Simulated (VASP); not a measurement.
## BiP: single point with PBE

The system is BiP, a slab with vacuum.

```
P Bi
1.0
     3.85227    0.00000    0.00000
    -1.92613    3.33616    0.00000
     0.00000    0.00000   26.58566
P Bi
1 1
Direct
  0.33333 0.66667 0.31843
  0.66667 0.33333 0.37340
```

The cell was built by a generator and needn't be a form met in nature.

```
Program                : VASP 6.6.1
Task                   : single point
Functional             : PBE
Potentials or basis    : VASP PAW PBE potentials, release 64 (P, Bi_d)
Cutoff                 : 520 eV
k mesh                 : 6 × 6 × 1
Occupations            : methfessel-paxton, width 0.2 eV
Spin                   : no spin polarisation
Dipole correction      : yes
Further INCAR settings : ALGO = Fast; EDIFF = 1e-07; NBANDS = 17
```

```yaml
Largest_force: 0.247 eV/Å
Band_gap_on_the_k_mesh: 1.51 eV, direct
Ionisation_potential_of_the_upper_face: 4.49 eV
```

Forces on the atoms (eV/Å):
```
P    0.000  0.000 -0.247
Bi   0.000  0.000  0.247
```

Levels at points of the mesh, in eV from the valence-band top:
```csv
k point,band 8,band 9,band 10,band 11,band 12,band 13
"(0.00, 0.00, 0.00)",-0.35,0.00,0.00,1.51,3.65,3.65
"(0.50, 0.00, 0.00)",-3.03,-1.57,-1.31,1.87,3.13,4.38
```

It took 2.1 min on 1 thread of Intel(R) Xeon(R) Platinum 8259CL CPU @ 2.50GHz (Skylake/Cascade Lake), on a shared host, peak memory 0.42 GiB.

Caveat: spin-orbit coupling is left out, which as a rule narrows the gap of such compounds by several tenths of an eV. PBE gaps usually lie below the measured ones, often by a third to a half.
